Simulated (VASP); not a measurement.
A convergence study with VASP on CsPbI3 (space group no. 221 when undisturbed): a few settings are varied, all else stays as given below, so the limit is that of these other settings. One atom is moved off its site, so that forces are finite.

```
CELL_PARAMETERS angstrom
      6.25855     0.00000     0.00000
      0.00000     6.25855     0.00000
      0.00000     0.00000     6.25855
ATOMIC_POSITIONS crystal
  Cs 0.00000 0.00000 0.00799
  Pb 0.50000 0.50000 0.50000
  I  0.50000 0.00000 0.50000
  I  0.00000 0.50000 0.50000
  I  0.50000 0.50000 0.00000
```

Computed with PBE GGA, VASP's PBE PAW potentials (set 64) (plane waves; VASP). The last row used: 300 eV cut-off, 12×12×12 Γ-centred mesh shifted by (0.5, 0.5, 0.5), Fermi-Dirac smearing of 0.010 eV, potentials Cs_sv Pb_d I.

| setting | E (eV/atom) | pressure (GPa) | largest force (eV/Å) | irreducible k-points |
|---|---|---|---|---|
| 1×1×1 mesh | -1.1821 | 9.59 | 0.018 | 1 |
| 2×2×2 mesh | -2.9238 | 0.19 | 0.003 | 1 |
| 3×3×3 mesh | -2.7684 | 1.36 | 0.003 | 6 |
| 4×4×4 mesh | -2.8106 | 0.89 | 0.003 | 6 |
| 5×5×5 mesh | -2.7988 | 1.06 | 0.003 | 18 |
| 6×6×6 mesh | -2.8028 | 0.99 | 0.003 | 18 |
| 7×7×7 mesh | -2.8014 | 1.02 | 0.003 | 40 |
| 8×8×8 mesh | -2.8019 | 1.00 | 0.003 | 40 |
| 9×9×9 mesh | -2.8017 | 1.01 | 0.003 | 75 |
| 10×10×10 mesh | -2.8018 | 1.01 | 0.003 | 75 |
| 12×12×12 mesh | -2.8018 | 1.01 | 0.003 | 126 |

Left out are rungs that failed or repeat a setting and relaxations that didn't move; long series are thinned to 24 rows.

The structure is a typed CsPbI3 crystal (space group no. 221). The cell was not relaxed at this level, it is distorted from the ideal structure.
